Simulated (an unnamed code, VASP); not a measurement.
# NaTlF2 (alpha-NaFeO2 type (invented)): VASP beside the unnamed code

Aim: how closely do two programs agree when they are given the same cell, functional and k mesh? The cell is generated by rule, not measured, and may not be a known phase. The cell is taken from a series of runs on this material, whose earlier steps may have relaxed, scaled, displaced or heated it; both programs get it as it stands.

Program: the unnamed code. Level of theory: plane waves, with VASP 6.6.1 beside it; PBE. Results are calculated unless marked as measured.

## Step 1: The starting structure

The structure is trigonal, space group R-3m (No. 166). Conventional cell: a = 3.600 Å, b = 3.600 Å, c = 18.709 Å, α = 90.00°, β = 90.00°, γ = 120.00°. Nearest to Na lie 6 F at 2.43 Å. Tl has 6 F at 2.79 Å nearest. Nearest to F lie 3 Na at 2.43 Å. Farther neighbours and most contacts between anions are not listed.

## Step 2: VASP: relaxation of cell and atoms, PBE

The relaxed volume is the usual yardstick between codes: in a stiff, nearly cubic crystal its relative difference is about their pressure difference at one cell divided by the bulk modulus.

Lines of VASP's logs that name or quote its potential files are left out.

File INCAR:

```
SYSTEM = NaTlF2
PREC = Accurate
ENCUT = 600
EDIFF = 1E-07
NELM = 120
ISMEAR = 0
SIGMA = 0.01
LREAL = .FALSE.
ALGO = Normal
GGA = PE
NBANDS = 23
LORBIT = 11
LWAVE = .FALSE.
LCHARG = .FALSE.
ISIF = 3
IBRION = 2
NSW = 80
EDIFFG = -0.005
LASPH = .TRUE.
GGA_COMPAT = .FALSE.
NELMIN = 4
EFERMI = MIDGAP
```

File POSCAR:

```
NaTlF2
1.0
    1.8000580000      1.0392640000      6.2364440000
   -1.8000580000      1.0392640000      6.2364440000
    0.0000000000     -2.0785280000      6.2364440000
Na Tl F
1 1 2
Direct
    0.0000000000      0.0000000000      0.0000000000
    0.5000000000      0.5000000000      0.5000000000
    0.2659790312      0.2659790312      0.2659790312
    0.7340209688      0.7340209688      0.7340209688
```

File KPOINTS:

```
Automatic mesh
0
Gamma
9 9 9
0 0 0
```

PAW data sets: Na_pv, Tl_d and F (PBE family, release 64).

Started as:

```bash
> mpirun -np 1 vasp_std
```

Numbers of over 12 decimals in the logs are rounded to 6 here.

The program printed:

```text
[banner, memory and clock lines left out]
running    1 mpi-ranks, on    1 nodes
 distrk:  each k-point on    1 cores,    1 groups
 distr:  one band on    1 cores,    1 groups

 POSCAR found type information on POSCAR NaTlF
 POSCAR found :  3 types and       4 ions
 LDA part: xc-table for (Slater+PW92), standard interpolation
 POSCAR, INCAR and KPOINTS ok, starting setup
 FFT: planning ... GRIDC
 FFT: planning ... GRID_SOFT
 FFT: planning ... GRID
 WAVECAR not read
 entering main loop
       N       E                     dE             d eps       ncg     rms          rms(c)
DAV:   1     0.316585166258E+03    0.31659E+03   -0.19771E+04  3998   0.174E+03
DAV:   2     0.613985727585E+01   -0.31045E+03   -0.29299E+03  4314   0.447E+02
DAV:   3    -0.180357736427E+02   -0.24176E+02   -0.24015E+02  4575   0.116E+02
DAV:   4    -0.184334086309E+02   -0.39763E+00   -0.39751E+00  4323   0.162E+01
DAV:   5    -0.184405315260E+02   -0.71229E-02   -0.71227E-02  4808   0.212E+00    0.838E+00
DAV:   6    -0.159884099003E+02    0.24521E+01   -0.79603E+00  5131   0.246E+01    0.375E+00
DAV:   7    -0.159325692185E+02    0.55841E-01   -0.61817E-01  4015   0.480E+00    0.218E+00
DAV:   8    -0.158742275662E+02    0.58342E-01   -0.18489E-01  4680   0.360E+00    0.447E-01
DAV:   9    -0.158735921574E+02    0.63541E-03   -0.20739E-02  5024   0.129E+00    0.174E-01
DAV:  10    -0.158746444746E+02   -0.10523E-02   -0.19844E-03  4549   0.448E-01    0.477E-02
DAV:  11    -0.158746747379E+02   -0.30263E-04   -0.32156E-04  4935   0.180E-01    0.202E-02
DAV:  12    -0.158746948079E+02   -0.20070E-04   -0.62023E-05  4281   0.499E-02    0.893E-03
DAV:  13    -0.158746957996E+02   -0.99171E-06   -0.83562E-06  4631   0.243E-02    0.271E-03
DAV:  14    -0.158746955683E+02    0.23132E-06   -0.11787E-06  4408   0.106E-02    0.737E-04
DAV:  15    -0.158746955317E+02    0.36605E-07   -0.13384E-07  4013   0.277E-03
   1 F= -.15874696E+02 E0= -.15874696E+02  d E =-.158747E+02
[...]
2 F= -.15874908E+02 E0= -.15874908E+02  d E =-.211968E-03
[...]
3 F= -.15874949E+02 E0= -.15874949E+02  d E =-.253176E-03
[...]
4 F= -.15874959E+02 E0= -.15874959E+02  d E =-.104315E-04
 trial-energy change:   -0.000010  1 .order   -0.000010   -0.000012   -0.000009
 step:   4.5192(harm=  4.5192)  dis= 0.00182  next Energy=   -15.874973 (dE=-0.238E-04)
 bond charge predicted
       N       E                     dE             d eps       ncg     rms          rms(c)
DAV:   1    -0.158750519215E+02   -0.92880E-04   -0.34478E-02  3910   0.145E+00    0.908E-02
DAV:   2    -0.158750064786E+02    0.45443E-04   -0.99430E-04  4505   0.256E-01    0.401E-02
DAV:   3    -0.158749789284E+02    0.27550E-04   -0.34556E-05  4652   0.703E-02    0.207E-02
DAV:   4    -0.158749716727E+02    0.72557E-05   -0.11432E-05  4372   0.338E-02    0.650E-03
DAV:   5    -0.158749718790E+02   -0.20630E-06   -0.19387E-06  4551   0.150E-02    0.155E-03
DAV:   6    -0.158749718680E+02    0.11041E-07   -0.18299E-07  3516   0.479E-03
   5 F= -.15874972E+02 E0= -.15874972E+02  d E =-.231604E-04
 curvature:  -2.34 expect dE=-0.464E-06 dE for cont linesearch -0.196E-09
 trial: gam= 0.03653 g(F)=  0.724E-07 g(S)=  0.126E-06 ort =-0.303E-07 (trialstep = 0.181E+01)
 search vector abs. value=  0.211E-06
 reached required accuracy - stopping structural energy minimisation
```

Parts of OUTCAR (step 2):

```text
ion  position               nearest neighbor table
   1  0.000  0.000  0.000-
   2  0.500  0.500  0.500-   3 2.79   3 2.79   4 2.79   4 2.79   3 2.79   4 2.79
   3  0.266  0.266  0.266-   2 2.79   2 2.79   2 2.79
   4  0.734  0.734  0.734-   2 2.79   2 2.79   2 2.79

  LATTYP: Found a trigonal (rhomboedric) cell.
 ALAT       =     6.5736985199
 COS(alpha) =     0.8500372330

 Subroutine GETGRP returns: Found 12 space group operations
 (whereof 12 operations were pure point group operations)

The static configuration has the point symmetry D_3d.

 Found     85 irreducible k-points:

   k-points           NKPTS =     85   k-points in BZ     NKDIM =     85   number of bands    NBANDS=     23

   dimension x,y,z NGX =    54 NGY =   54 NGZ =   54
   dimension x,y,z NGXF=   108 NGYF=  108 NGZF=  108

   ENCUT  =  600.0 eV  44.10 Ry    6.64 a.u.  13.13 13.13 13.13*2*pi/ulx,y,z

   NELECT =      34.0000    total number of electrons

 k-points in reciprocal lattice and weights: Automatic mesh
   0.00000000  0.00000000  0.00000000       0.001
   0.11111111 -0.00000000 -0.00000000       0.008
   0.22222222 -0.00000000 -0.00000000       0.008
   0.33333333 -0.00000000  0.00000000       0.008
   0.44444444 -0.00000000 -0.00000000       0.008
   0.11111111  0.11111111 -0.00000000       0.008
   0.22222222  0.11111111 -0.00000000       0.016
   0.33333333  0.11111111 -0.00000000       0.016
   0.44444444  0.11111111 -0.00000000       0.016
[...]
0.44444444  0.44444444  0.44444444       0.003
  -0.44444444  0.44444444  0.44444444       0.008

 average (electrostatic) potential at core
       1 -45.6084       2 -86.5022       3 -75.9859       4 -75.9859

 E-fermi :   2.2649

 k-point     1 :       0.0000    0.0000    0.0000
  band No.  band energies     occupation
    ...
     13      -0.8019      2.00000
     14      -0.8019      2.00000
     15      -0.7386      2.00000
     16      -0.7386      2.00000
     17      -0.5414      2.00000
     18       5.3713      0.00000
     19       8.1307      0.00000
     20      11.5349      0.00000
     21      11.5349      0.00000
     22      15.2526      0.00000
    ...

 k-point     2 :       0.1111   -0.0000   -0.0000
  band No.  band energies     occupation
    ...
     13      -1.0507      2.00000
     14      -0.8201      2.00000
     15      -0.7696      2.00000
     16      -0.7572      2.00000
     17      -0.1917      2.00000
     18       5.5980      0.00000
     19       8.2997      0.00000
     20      10.0274      0.00000
     21      11.1579      0.00000
     22      14.2623      0.00000
    ...

 k-point     3 :       0.2222   -0.0000   -0.0000
  band No.  band energies     occupation
    ...
     13      -1.3687      2.00000
     14      -0.8646      2.00000
     15      -0.8063      2.00000
     16      -0.7802      2.00000
     17       0.1780      2.00000
     18       6.2059      0.00000
     19       7.4383      0.00000
     20       9.0070      0.00000
     21      10.3616      0.00000
     22      12.9547      0.00000
    ...

  Total       -0.0022392     -0.0022392      0.0006519      0.0000000     -0.0000000      0.0000000
  in kB       -0.0515645     -0.0515645      0.0150120      0.0000000     -0.0000000      0.0000000
  external PRESSURE =      -0.0293723 kB  Pullay stress =       0.0000000 kB

  energy-cutoff  :      600.00
  volume of cell :       69.57
      direct lattice vectors                 reciprocal lattice vectors
     1.795682799  1.036737976  6.228749621     0.278445614  0.160760646  0.053515289
    -1.795682799  1.036737976  6.228749621    -0.278445614  0.160760646  0.053515289
     0.000000000 -2.073475953  6.228749621     0.000000000 -0.321521292  0.053515289

 POSITION                                       TOTAL-FORCE (eV/Angst)
 -----------------------------------------------------------------------------------
     -0.00000     -0.00000      0.00000         0.000000     -0.000000      0.000000
      0.00000      0.00000      9.34312        -0.000000      0.000000      0.000000
      0.00000      0.00000      4.97178         0.000000     -0.000000     -0.000866
      0.00000      0.00000     13.71447         0.000000     -0.000000      0.000866
 -----------------------------------------------------------------------------------
    total drift:                               -0.000000      0.000000     -0.000000

  FREE ENERGIE OF THE ION-ELECTRON SYSTEM (eV)
  ---------------------------------------------------
  free  energy   TOTEN  =       -15.8749718680 eV

  energy  without entropy=      -15.8749718680  energy(sigma->0) =      -15.87497187

 reached required accuracy - stopping structural energy minimisation

 total charge
# of ion       s       p       d       tot
------------------------------------------
    1        0.038   5.979   0.000   6.016
    2        1.303   0.136   9.681  11.119
    3        1.732   4.325   0.000   6.056
    4        1.732   4.325   0.000   6.056
--------------------------------------------------
tot          4.804  14.764   9.681  29.248

[... 3 further parts left out ...]
```

## Step 3: unnamed code: relaxation of cell and atoms, PBE

The unnamed code runs on its default PAW (the set named soft_2) files.

The same cell, functional and mesh now go to the unnamed code, which takes its cutoff from its data sets.

File input.yaml:

```yaml
crystal:
  lattice:
    - [1.8000578981, 1.039263912, 6.2364444443]
    - [-1.8000578981, 1.039263912, 6.2364444443]
    - [0.0, -2.0785278241, 6.2364444443]
  atoms:
    - { symbol: Na, position: [1.0, 0.0, 0.0] }
    - { symbol: Tl, position: [0.5, 0.5, 0.5] }
    - { symbol: F, position: [0.2659790413, 0.2659790413, 0.2659790413] }
    - { symbol: F, position: [0.7340209587, 0.7340209587, 0.7340209587] }
kpoints:
  mp_grid: { grid: [9, 9, 9] }
hamiltonian:
  xc: pbe
scf:
  occupations: { method: fixed }
output:
  forces: true
  stress: true
  eigenvalues: true
relax:
  adjacent_minimum: "off"
  f_tol: 0.001
  max_steps: 60
  cell: { stress_tol: 0.01 }
```

Started as:

```bash
> dft run input.yaml --threads 2 --pin off --max-ram 5120MiB --backend cpu --events-out ev --progress --plain --runs-dir out
```

The program printed:

```text
basis.fft_grid_basis auto: the FFT boxes are laid along the combinations [[1, 0, -1], [0, 1, -1], [0, 0, 1]] of the cell's own vectors, 3.600, 3.600 and 6.574 Å long. The dense box has 25×25×45 points. Along the cell's own vectors, as sized, it would have 45×45×45, 3.24 times as many. Of the 12 symmetry operations that the crystal satisfies within crystal.symmetry.tolerance (time reversal apart; of a slab, those that [...]
Engine: dft, aarch64-unknown-linux-gnu
Pseudopotentials: kind: paw
Pseudopotential: Na, paw, valence charge 9, recommended cutoff 420 eV (normal), Na.paw
Pseudopotential: Tl, paw, valence charge 13, recommended cutoff 420 eV (normal), Tl.paw
Pseudopotential: F, paw, valence charge 7, recommended cutoff 420 eV (normal), F.paw
Functional definition: PBE
  parameter kappa = 0.804
  parameter beta = 0.066725
  exchange = pbe_x(kappa = kappa, mu = beta*pi^2/3)
  correlation = pbe_c(beta = beta)
Crystal: 4 atoms, lattice volume = 70.000 Å³
Basis set: ecut = 420 eV, 1335 PW (Γ), FFT grids on a1−a3, a2−a3, a3, exchange–correlation on 50×50×90 points (8 copies of the dense FFT grid, shifted against one another)
Bands: 22, of which v1, the nominal top of the filled ones, is band 18 counted from 1 (17 counted from 0)
Symmetry: 12 space group operations
Space group: R-3m (ITA 166), of the structure as read, at distance tolerance 4.1e-5 Å
k-points: 85 of 729
Non-local potential: Na, projectors of the file, l = 0: 3, l = 1: 2, l = 2: 1
Non-local potential: Tl, projectors of the file, l = 0: 2, l = 1: 2, l = 2: 2, l = 3: 1
Non-local potential: F, projectors of the file, l = 0: 2, l = 1: 2, l = 2: 1
PAW form: soft (Blöchl's): semilocal exchange-correlation on the pseudo side does not see the compensation charge
PAW one-centre angular grid: Na, 110 points (default); XC on 64 Gauss nodes
PAW one-centre angular grid: Tl, 590 points (default); XC on 64 Gauss nodes
PAW one-centre angular grid: F, 110 points (default); XC on 64 Gauss nodes
Initial density: superposition of atomic densities (neutral atoms: chi_scale 0, normalization atom), corrected by the library's trained network
Initial wavefunctions: pseudopotential atomic-orbital guess
Functional: x = pbe(κ = 0.804, μ = 0.219515), c = pbe(β = 0.066725)
SCF iter   1: F=—  HF=-14550.411183 eV  |F-HF|=—  |Δ(HF+E_count)|=         —  Δρ=1.10e-3  dr2=5.01e-4  ethr=1.77e-3  ⟨swp⟩=4.2  Hψ=7035  notcnv=0  defer=162
preconditioner: auto → Resta (q_TF=auto, 2.442 Å⁻¹)  ε∞=3.4  [insulator: Δε(μ)=3.016 eV  Ē_g=16.677 eV  n_scr=22 (ndim 8)  ℏωp=25.9 eV  f_vac=0.084  ε∞_Penn≈3.4]
SCF iter   2: F=—  HF=-14550.409479 eV  |F-HF|=—  |Δ(HF+E_count)|=   1.70e-3  Δρ=6.86e-4  dr2=2.11e-4  ethr=1.39e-6  ⟨swp⟩=2.0  Hψ=4250  notcnv=0  defer=170
SCF iter   3: F=—  HF=-14550.409590 eV  |F-HF|=—  |Δ(HF+E_count)|=   1.11e-4  Δρ=4.34e-4  dr2=8.46e-5  ethr=5.86e-7  ⟨swp⟩=2.9  Hψ=3367  notcnv=0  defer=170
SCF iter   4: F=—  HF=-14550.409423 eV  |F-HF|=—  |Δ(HF+E_count)|=   1.67e-4  Δρ=9.55e-5  dr2=3.62e-6  ethr=2.35e-7  ⟨swp⟩=2.0  Hψ=3060  notcnv=0  defer=98
SCF iter   5: F=—  HF=-14550.409423 eV  |F-HF|=—  |Δ(HF+E_count)|=   6.36e-7  Δρ=3.74e-5  dr2=7.25e-7  ethr=1.01e-8  ⟨swp⟩=2.0  Hψ=3309  notcnv=0  defer=97
SCF iter   6: F=-14550.409424 eV  HF=-14550.409424 eV  |F-HF|=3.19e-8  |Δ(HF+E_count)|=   6.74e-7  Δρ=1.09e-5  dr2=8.37e-8  ethr=2.78e-10  ⟨swp⟩=5.9  Hψ=9465  notcnv=0
SCF 1 converged in 6 iterations: F = -14550.409424 eV  dr2 = 8.37e-8
  greatest PAW one-centre occupation: 0.999 electrons in one spin orbital (limit 2), on the Na atom at site 0 (counted from 0), in its partial waves of l = 0
relax step   1: F+E_penalty+E_count = -14550.40942391 eV  Δ(F+E_penalty+E_count) = +0.000e0 eV  max|allowed force component| = 2.657e-4 eV/Å  Δτ_max = 0.0000 Å  P = -0.006 GPa  Ω = 70.000 Å³  (6 SCF iters, dr2 threshold 1.00e-7 eV, accepted)
[...]
relax step   2: F+E_penalty+E_count = -14550.40944350 eV  Δ(F+E_penalty+E_count) = -1.959e-5 eV  max|allowed force component| = 4.071e-4 eV/Å  Δτ_max = 0.0001 Å  P = -0.003 GPa  Ω = 69.993 Å³  energy of the carried Pulay correction = +1.741e-5 eV  (5 SCF iters, dr2 threshold 4.57e-10 eV, accepted)
[...]
relax step   3: F+E_penalty+E_count = -14550.40944683 eV  Δ(F+E_penalty+E_count) = -3.333e-6 eV  max|allowed force component| = 3.968e-4 eV/Å  Δτ_max = 0.0000 Å  P = -0.004 GPa  Ω = 69.993 Å³  stress off target by 6.82e-3 GPa  SCF on the basis re-selected at this cell (its energy is not comparable with the rows above)  (7 SCF iters)
basis re-selected at this cell: Δ(F+E_penalty+E_count) = -3.333e-6 eV, ΔP = -0.001 GPa vs the last step (what re-selecting the basis moved, of the pressure what is left beyond the Pulay correction that the steps carried, after the strain that the cell walked since its last selection, with what the two solves' SCF thresholds leave and, on support functions, any second-order correction that the steps lacked; it is no m [...]
SCF converged after 7 iterations
Free energy (F): -14550.409447 eV
Harris-Foulkes:  -14550.409447 eV  (|F-HF|=3.64e-12)
Internal energy: -14550.409447 eV  (E = F + TS)
E sigma→0 (E₀):  -14550.409447 eV
Fermi energy:    3.761773 eV
--- Per-component energies (eV) ---
  E_band       = -284.731838
  E_kinetic    = 865.859832
  E_local      = -3263.187448  (includes V_loc(G=0)·N_el)
  E_nonlocal   = 579.755469
  E_hartree    = 1186.052983
  E_xc         = -431.145479
  E_vxc        = -398.644619  (∫ρ·V_xc dr)
  E_paw        = -10825.697723  (= ΣΔE_a)
  E_vpaw       = -440.625144  (= ΣTr[D̂ρ^β])
  E_aug_tail   = 0.004113  (compensation charges beyond the density's cutoff)
  E_ewald      = -2662.051193
  E_smearing   = -0.000000  (= −TS)
  E_closure    = 0.000000  (closes the sum)
  Σ components = -14550.409447   (vs F -14550.409447, Δ=0.00e0)
--- Forces (eV/Å), atoms counted from 1 ---
  atom   1  Na     0.00000000     0.00000000    -0.00000000
  atom   2  Tl    -0.00000000     0.00000000     0.00000000
  atom   3  F     -0.00000000    -0.00000000     0.00039679
  atom   4  F      0.00000000     0.00000000    -0.00039679
  max |Σ_I F_I| component: 4.63e-18 eV/Å
--- Stress (GPa, compression-positive) ---
       -0.006817      -0.000000       0.000000
       -0.000000      -0.006817      -0.000000
        0.000000      -0.000000       0.002351
  P = ⅓ Tr σ = -0.0038 GPa (-0.038 kbar)
--- Band table (eV; the first three rows and the last of 85) ---
  k-point 0: bands = [... 14 lower, 2.2071, 2.2690, 2.2690, 2.4690, 8.3649, 11.1004, 14.4863, 14.4863]
  k-point 1: bands = [... 14 lower, 2.1891, 2.2387, 2.2505, 2.8142, 8.5905, 11.2680, 12.9897, 14.1127]
  k-point 2: bands = [... 14 lower, 2.1448, 2.2018, 2.2276, 3.1810, 9.1951, 10.4160, 11.9746, 13.3241]
  k-point 84: bands = [... 14 lower, 2.1019, 2.2010, 2.3375, 3.3527, 7.6181, 12.9479, 13.9725, 14.1416]
--- Relaxed structure (2 steps of the walk, 2 accepted, 1 SCFs on fresh bases) ---
  F+E_penalty+E_count = -14550.40944683 eV   max|allowed force component| = 3.968e-4 eV/Å   (the final SCF, on the basis selected at the relaxed cell)
  cell:  # Å, volume = 69.9927 Å³
    - [1.799722, 1.039070, 6.238079]
    - [-1.799722, 1.039070, 6.238079]
    - [0, -2.078140, 6.238079]
  atoms:
    - { symbol: Na, position: [1.0, 5.551115123125783e-17, 0.0] }
    - { symbol: Tl, position: [0.500000, 0.500000, 0.5] }
    - { symbol: F, position: [0.265976, 0.265976, 0.265976] }
    - { symbol: F, position: [0.734024, 0.734024, 0.734024] }
```

The job ended after 8.6 s (2 threads of Arm Neoverse V2, shared host; peak memory 0.41 GiB).

## Step 4: Differences

Known differences besides the potentials themselves: fixed occupations in the unnamed code, narrow Gaussian smearing in VASP; the data sets hold 36 valence electrons in the unnamed code (on its default PAW (the set named soft_2) files) and 34 in VASP; the cutoff is 420 eV in the unnamed code and 600 eV in VASP; the unnamed code adds a Pulay correction to the stress that steers its cell, VASP none. Total energies have different zeros and are not compared.

Both answers:

| quantity | unnamed code | VASP | difference |
| --- | --- | --- | --- |
| volume (Å³) | 69.99 | 69.57 | +0.60 % |
| edge a after relaxation, in the typed setting (Å) | 6.575 | 6.565 | +0.16 % |

## Step 5: Results

```
difference in volume (relaxation of cell and atoms, PBE) : 0.60 %
```

**Reading.** The difference in volume is 0.60 % (relaxation of cell and atoms, PBE), within the 1.2 % picked in this series as the mark of a large difference, as far as the stopping tolerances let one tell. The data sets hold unlike numbers of valence electrons (36 in the unnamed code and 34 in VASP), so part of the differences may come from the potentials. How closely two codes agree says nothing of how well the functional describes the real material.

[Lines on the potential files, build, host, timing and source positions are cut from VASP's logs without a mark.]

[Logs are printed without paths, hosts, clocks, repeated set-up lines and the standing remarks that a program may print on its own settings, such as how far it seeks lower states.]

[Hosts, paths, dates, database ids (printed as entryN), source tags and the programs' standing remarks are cut or masked in the printed files.]

[VASP runs that did not converge can be left out without a line of their own.]
